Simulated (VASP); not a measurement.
# Tl3PS4 (P-43m) in VASP: single point with r2SCAN+rVV10

Aim: the single point of Tl3PS4 with r2SCAN+rVV10.

Program: VASP 6.6.1. These are calculated values, not measurements. Logs are shortened: lines on timing, memory, paths and dates and some standing lists are left out, and cuts for length are marked.

## (1) The cell of the first run

Symmetry: P-43m, No. 215, cubic system. Conventional cell: a = 7.609 Å, b = 7.609 Å, c = 7.609 Å, α = 90.00°, β = 90.00°, γ = 90.00°. Within 4.1 Å of Tl (site symmetry -42m) lie 4 S at 3.11 Å and 2 P at 3.80 Å. P (site symmetry -43m) has 4 S at 2.05 Å within 2.7 Å. Within 2.7 Å of S (site symmetry 3m) lie 1 P at 2.05 Å.

## (2) Single point, r2SCAN+rVV10

POSCAR

```
Tl3PS4
1.0
    7.6092568473      0.0000000000      0.0000000000
    0.0000000000      7.6092568473      0.0000000000
    0.0000000000      0.0000000000      7.6092568473
Tl P S
3 1 4
Direct
    0.0000000000      0.0000000000      0.5000000000
    0.0000000000      0.5000000000      0.0000000000
    0.5000000000      0.0000000000      0.0000000000
    0.0000000000      0.0000000000      0.0000000000
    0.1555891851      0.1555891851      0.1555891851
    0.1555891851      0.8444108149      0.8444108149
    0.8444108149      0.1555891851      0.8444108149
    0.8444108149      0.8444108149      0.1555891851
```

INCAR.step1

```
SYSTEM = Tl3PS4
ALGO     = Normal         ! electronic algorithm
EDIFF    = 1E-5           ! SCF threshold, eV
ENCUT    = 550            ! plane-wave cutoff, eV
GGA      = PE             ! functional
GGA_COMPAT= .FALSE.      
ISMEAR   = -1             ! smearing method
LASPH    = .TRUE.         ! aspherical terms in the spheres
LCHARG   = .FALSE.        ! write CHGCAR
LREAL    = .FALSE.        ! projectors in reciprocal space
LWAVE    = .TRUE.         ! write WAVECAR
NBANDS   = 44             ! bands
NELM     = 120            ! most SCF steps
PREC     = Accurate       ! precision mode
SIGMA    = 0.03           ! smearing width, eV
```

INCAR.step2

```
SYSTEM = Tl3PS4
ALGO     = Normal         ! electronic algorithm
BPARAM   = 11.95        
CPARAM   = 0.0093       
EDIFF    = 1E-6           ! SCF threshold, eV
ENCUT    = 550            ! plane-wave cutoff, eV
GGA_COMPAT= .FALSE.      
ISIF     = 2              ! what is computed and relaxed
ISMEAR   = -1             ! smearing method
ISTART   = 1            
IVDW_NL  = 2            
LASPH    = .TRUE.         ! aspherical terms in the spheres
LCHARG   = .FALSE.        ! write CHGCAR
LMIXTAU  = .TRUE.       
LREAL    = .FALSE.        ! projectors in reciprocal space
LUSE_VDW = .TRUE.       
LWAVE    = .FALSE.        ! write WAVECAR
METAGGA  = R2SCAN         ! meta-GGA
NBANDS   = 44             ! bands
NELM     = 120            ! most SCF steps
PREC     = Accurate       ! precision mode
SIGMA    = 0.03           ! smearing width, eV
```

KPOINTS

```
k-points
0
G
  4 4 4
  0 0 0
```

Potentials or basis: VASP PAW PBE potentials, release 64 (Tl_d, P, S).

Run with:

```bash
cat potpaw_PBE.64/Tl_d/POTCAR potpaw_PBE.64/P/POTCAR potpaw_PBE.64/S/POTCAR > POTCAR
cp INCAR.step1 INCAR
mpirun -np 1 vasp_std > vasp.out
cp INCAR.step2 INCAR
mpirun -np 1 vasp_std > vasp.out
```

OUTCAR:

```text
SYSTEM = Tl3PS4
   BPARAM = 11.95
   EDIFF = 1E-6
   ENCUT = 550
   ISIF = 2
   ISMEAR = -1
   ISTART = 1
   IVDW_NL = 2
   LASPH = .TRUE.
   LREAL = .FALSE.
   METAGGA = R2SCAN
   NELM = 120
   PREC = Accurate

 ion  position               nearest neighbor table
   1  0.000  0.000  0.500-   5 3.11   6 3.11   7 3.11   8 3.11
   2  0.000  0.500  0.000-   5 3.11   6 3.11   7 3.11   8 3.11
   3  0.500  0.000  0.000-   5 3.11   6 3.11   7 3.11   8 3.11
   4  0.000  0.000  0.000-   5 2.05   6 2.05   7 2.05   8 2.05
   5  0.156  0.156  0.156-   4 2.05   2 3.11   3 3.11   1 3.11
   6  0.156  0.844  0.844-   4 2.05   2 3.11   3 3.11   1 3.11
   7  0.844  0.156  0.844-   4 2.05   2 3.11   3 3.11   1 3.11
   8  0.844  0.844  0.156-   4 2.05   2 3.11   3 3.11   1 3.11

  LATTYP: Found a simple cubic cell.
 ALAT       =     7.6092568473

  Lattice vectors:

 A1 = (   7.6092568473,   0.0000000000,   0.0000000000)
 A2 = (   0.0000000000,   7.6092568473,   0.0000000000)
 A3 = (   0.0000000000,   0.0000000000,   7.6092568473)

Analysis of symmetry for initial positions (statically):
=====================================================================
 Subroutine PRICEL returns:
 Original cell was already a primitive cell.

 Routine SETGRP: Setting up the symmetry group for a
 simple cubic supercell.

 Subroutine GETGRP returns: Found 24 space group operations
 (whereof 24 operations were pure point group operations)
 out of a pool of 48 trial point group operations.

The static configuration has the point symmetry T_d .

Analysis of symmetry for dynamics (positions and initial velocities):
=====================================================================
 Subroutine PRICEL returns:
 Original cell was already a primitive cell.

 Routine SETGRP: Setting up the symmetry group for a
 simple cubic supercell.

 Subroutine GETGRP returns: Found 24 space group operations
 (whereof 24 operations were pure point group operations)
 out of a pool of 48 trial point group operations.

The dynamic configuration has the point symmetry T_d .

 Subroutine INISYM returns: Found 24 space group operations
 (whereof 24 operations are pure point group operations),
 and found     1 'primitive' translations

----------------------------------------------------------------------------------------

                                     Primitive cell

  volume of cell :     440.5820

  direct lattice vectors                    reciprocal lattice vectors
     7.609256847  0.000000000  0.000000000     0.131418878  0.000000000  0.000000000
     0.000000000  7.609256847  0.000000000     0.000000000  0.131418878  0.000000000
     0.000000000  0.000000000  7.609256847     0.000000000  0.000000000  0.131418878

  length of vectors
     7.609256847  7.609256847  7.609256847     0.131418878  0.131418878  0.131418878

  position of ions in fractional coordinates (direct lattice)
     0.000000000  0.000000000  0.500000000
     0.000000000  0.500000000  0.000000000
     0.500000000  0.000000000  0.000000000
     0.000000000  0.000000000  0.000000000
     0.155589185  0.155589185  0.155589185
     0.155589185  0.844410815  0.844410815
     0.844410815  0.155589185  0.844410815
     0.844410815  0.844410815  0.155589185

  ion indices of the primitive-cell ions
   primitive index   ion index
                 1           1
                 2           2
                 3           3
                 4           4
                 5           5
                 6           6
                 7           7
                 8           8

----------------------------------------------------------------------------------------

 KPOINTS: k-points

Automatic generation of k-mesh.
 Grid dimensions read from file:
 generate k-points for:    4    4    4

 Generating k-lattice:

  Cartesian coordinates                     Fractional coordinates (reciprocal lattice)
     0.032854720  0.000000000  0.000000000     0.250000000  0.000000000  0.000000000
     0.000000000  0.032854720  0.000000000     0.000000000  0.250000000  0.000000000
     0.000000000  0.000000000  0.032854720     0.000000000  0.000000000  0.250000000

  Length of vectors
     0.032854720  0.032854720  0.032854720

  Shift w.r.t. Gamma in fractional coordinates (k-lattice)
     0.000000000  0.000000000  0.000000000

 Subroutine IBZKPT returns following result:
 ===========================================

 Found     10 irreducible k-points:

 Following reciprocal coordinates:
            Coordinates               Weight
  0.000000  0.000000  0.000000      1.000000
  0.250000  0.000000  0.000000      6.000000
  0.500000  0.000000  0.000000      3.000000
  0.250000  0.250000  0.000000     12.000000
  0.500000  0.250000  0.000000     12.000000
  0.500000  0.500000  0.000000      3.000000
  0.250000  0.250000  0.250000      8.000000
  0.500000  0.250000  0.250000     12.000000
  0.500000  0.500000  0.250000      6.000000
  0.500000  0.500000  0.500000      1.000000
   k-points           NKPTS =     10   k-points in BZ     NKDIM =     10   number of bands    NBANDS=     44
   number of dos      NEDOS =    301   number of ions     NIONS =      8
   total plane-waves  NPLWV = 216000
   dimension x,y,z NGX =    60 NGY =   60 NGZ =   60
   dimension x,y,z NGXF=   120 NGYF=  120 NGZF=  120
   ions per type =               3   1   4
   NGX,Y,Z   is equivalent  to a cutoff of  13.11, 13.11, 13.11 a.u.
   NGXF,Y,Z  is equivalent  to a cutoff of  26.22, 26.22, 26.22 a.u.
 SYSTEM =  Tl3PS4
   PREC   = accura    normal or accurate (medium, high low for compatibility)
   ISTART =      1    job   : 0-new  1-cont  2-samecut
   ICHARG =      0    charge: 1-file 2-atom 10-const
   ISPIN  =      1    spin polarized calculation?
   LNONCOLLINEAR =      F non collinear calculations
   LSORBIT =      F    spin-orbit coupling
   LASPH  =      T    aspherical Exc in radial PAW
   ENCUT  =  550.0 eV  40.42 Ry    6.36 a.u.  14.55 14.55 14.55*2*pi/ulx,y,z
   NELM   =    120;   NELMIN=  2; NELMDL=  0     # of ELM steps
   EDIFF  = 0.1E-05   stopping-criterion for ELM
   LREAL  =      F    real-space projection
   EDIFFG = 0.1E-04   stopping-criterion for IOM
   NSW    =      0    number of steps for IOM
   IBRION =     -1    ionic relax: 0-MD 1-quasi-New 2-CG
   NFREE  =      0    steps in history (QN), initial steepest desc. (CG)
   ISIF   =      2    stress and relaxation
   ISYM   =      2    0-nonsym 1-usesym 2-fastsym
   POTIM  = 0.5000    time-step for ionic-motion
   TEBEG  =    0.0;   TEEND  =   0.0 temperature during run
   PSTRESS=    0.0 pullay stress
   NELECT =      68.0000    total number of electrons
   NUPDOWN=      -1.0000    fix difference up-down
   EMIN   =  10.00;   EMAX   =-10.00  energy-range for DOS
   EFERMI =   0.00;   METHOD = LEGACY
   ISMEAR =    -1;   SIGMA  =   0.03  broadening in eV -4-tet -1-fermi 0-gaus
   EFERMI_NEDOS =   21; number of points for ismear=-14 and -15
   IALGO  =     38    algorithm
   IMIX   =      4    mixing-type and parameters
     AMIX     =   0.40;   BMIX     =  1.00
     AMIX_MAG =   1.60;   BMIX_MAG =  1.00
  volume/ion in A,a.u.               =      55.07       371.65
  Fermi-wavevector in a.u.,A,eV,Ry     =   0.878150  1.659464 10.492107  0.771148
  Thomas-Fermi vector in A             =   1.998197
   LORBIT       =      0    0 simple, 1 ext, 2 COOP (PROOUT), +10 PAW based schemes
   METAGGA = R2SCAN    functional components
   LHFCALC =     F    Hartree Fock is set to
   AEXX    =    0.0000 exact exchange contribution
   IVDW_NL    =     2    kernel type
   BPARAM     =11.9500
   IVDW    =     0    specifies the selected vdW correction
   LEPSILON=     F    determine dielectric tensor
   LRPA    =     F    only Hartree local field effects (RPA)
 non-spin polarized calculation
  energy-cutoff  :      550.00
  volume of cell :      440.58
 maximum number of plane-waves:     12965
 NGX is ok and might be reduce to    60
   NGX = 29   NGY = 29   NGZ = 29

 number of electron      68.0000015 magnetization

 Free energy of the ion-electron system (eV)
  ---------------------------------------------------
  ext. energy  EPLUGINS =         0.00000000
  ---------------------------------------------------
  free energy    TOTEN  =      -201.01472322 eV

  energy without entropy =     -201.01472322  energy(sigma->0) =     -201.01472322

 E-fermi :  -0.4008     XC(G=0):  -5.7139

 val. band max:       -1.0711182350   @ k =   0.5000   0.0000   0.0000
 cond. band min:       1.8478757038   @ k =   0.5000   0.5000   0.0000
 fundamental gap:      2.9189939387
 Fermi energy:        -0.4007660216

 k-point     1 :       0.0000    0.0000    0.0000
  band No.  band energies     occupation
      1     -16.5274      2.00000
      2     -13.4174      2.00000
      3     -13.4174      2.00000
      4     -13.4174      2.00000
      5     -11.5236      2.00000
      6     -11.5236      2.00000
[... 36 lines left out ...]
     43       3.9545      0.00000
     44       3.9545      0.00000

 k-point     2 :       0.2500    0.0000    0.0000
  band No.  band energies     occupation
      1     -16.5220      2.00000
      2     -13.4466      2.00000
      3     -13.4185      2.00000
      4     -13.4185      2.00000
      5     -11.5276      2.00000
      6     -11.5232      2.00000
[... 36 lines left out ...]
     43       3.9548      0.00000
     44       3.9950      0.00000

 k-point     3 :       0.5000    0.0000    0.0000
  band No.  band energies     occupation
      1     -16.5166      2.00000
      2     -13.4752      2.00000
      3     -13.4196      2.00000
      4     -13.4196      2.00000
      5     -11.5310      2.00000
      6     -11.5231      2.00000
[... 318 lines left out ...]
     43       4.7146      0.00000
     44       4.8482      0.00000

 k-point    10 :       0.5000    0.5000    0.5000
  band No.  band energies     occupation
      1     -16.4946      2.00000
      2     -13.4795      2.00000
      3     -13.4795      2.00000
      4     -13.4795      2.00000
      5     -11.5402      2.00000
      6     -11.5260      2.00000
[... 36 lines left out ...]
     43       4.8889      0.00000
     44       4.8889      0.00000

------------------------ aborting loop because EDIFF is reached ----------------------------------------

  FORCE on cell =-STRESS in cart. coord.  units (eV):
  Direction    XX          YY          ZZ          XY          YZ          ZX
  --------------------------------------------------------------------------------------
  -------------------------------------------------------------------------------------
  Total       -0.1962884     -0.1962884     -0.1962884      0.0000000     -0.0000000      0.0000000
  in kB       -0.7138030     -0.7138030     -0.7138030      0.0000000     -0.0000000      0.0000000
  external PRESSURE =      -0.7138030 kB  Pullay stress =       0.0000000 kB

 VOLUME and BASIS-vectors are now :
 -----------------------------------------------------------------------------
  energy-cutoff  :      550.00
  volume of cell :      440.58
      direct lattice vectors                 reciprocal lattice vectors
     7.609256847  0.000000000  0.000000000     0.131418878  0.000000000  0.000000000
     0.000000000  7.609256847  0.000000000     0.000000000  0.131418878  0.000000000
     0.000000000  0.000000000  7.609256847     0.000000000  0.000000000  0.131418878

 POSITION                                       TOTAL-FORCE (eV/Angst)
 -----------------------------------------------------------------------------------
      0.00000      0.00000      3.80463         0.000000     -0.000000      0.000000
      0.00000      3.80463      0.00000         0.000000     -0.000000      0.000000
      3.80463      0.00000      0.00000         0.000000     -0.000000      0.000000
      0.00000      0.00000      0.00000         0.000000     -0.000000      0.000000
      1.18392      1.18392      1.18392        -0.048668     -0.048668     -0.048668
      1.18392      6.42534      6.42534        -0.048668      0.048668      0.048668
      6.42534      1.18392      6.42534         0.048668     -0.048668      0.048668
      6.42534      6.42534      1.18392         0.048668      0.048668     -0.048668
 -----------------------------------------------------------------------------------
    total drift:                                0.000000      0.000000      0.000000

  FREE ENERGIE OF THE ION-ELECTRON SYSTEM (eV)
  ---------------------------------------------------
  free  energy   TOTEN  =      -201.0147232212 eV

  energy  without entropy=     -201.0147232211  energy(sigma->0) =     -201.01472322
```

It took 34 min on 1 thread of Intel Xeon 8259CL, shared host; peak memory 1.4 GiB.

Results:

- Free energy: -201.0147 eV
- Pressure: -0.1 GPa
- Largest force: 0.084 eV/Å
- Band gap on the k mesh: 2.92 eV (least direct gap 3.02 eV)

Forces on the atoms (eV/Å):
```
Tl   0.000  0.000  0.000
Tl   0.000  0.000  0.000
Tl   0.000  0.000  0.000
P    0.000  0.000  0.000
S   -0.049 -0.049 -0.049
S   -0.049  0.049  0.049
S    0.049 -0.049  0.049
S    0.049  0.049 -0.049
```

Levels at points of the mesh, in eV from the valence-band top:
| k point | band 30 | band 31 | band 32 | band 33 | band 34 | band 35 | band 36 | band 37 | band 38 | band 39 |
| --- | --- | --- | --- | --- | --- | --- | --- | --- | --- | --- |
| (0.00, 0.00, 0.00) | -0.80 | -0.80 | -0.80 | 0.00 | 0.00 | 3.21 | 3.21 | 3.21 | 3.54 | 4.88 |
| (0.50, 0.00, 0.00) | -0.82 | -0.64 | -0.64 | -0.27 | 0.00 | 3.02 | 3.69 | 3.69 | 3.79 | 3.92 |
| (0.50, 0.50, 0.00) | -0.71 | -0.71 | -0.46 | -0.26 | -0.26 | 2.92 | 3.58 | 3.63 | 3.63 | 3.87 |
| (0.50, 0.50, 0.50) | -0.47 | -0.47 | -0.36 | -0.36 | -0.36 | 3.03 | 3.03 | 3.03 | 3.05 | 4.36 |

Caveat: the PAW data sets were made with another functional, which shifts forces and pressure a little; spin-orbit coupling is left out, which moves the levels of the heavy elements. A k mesh can miss the band edges.
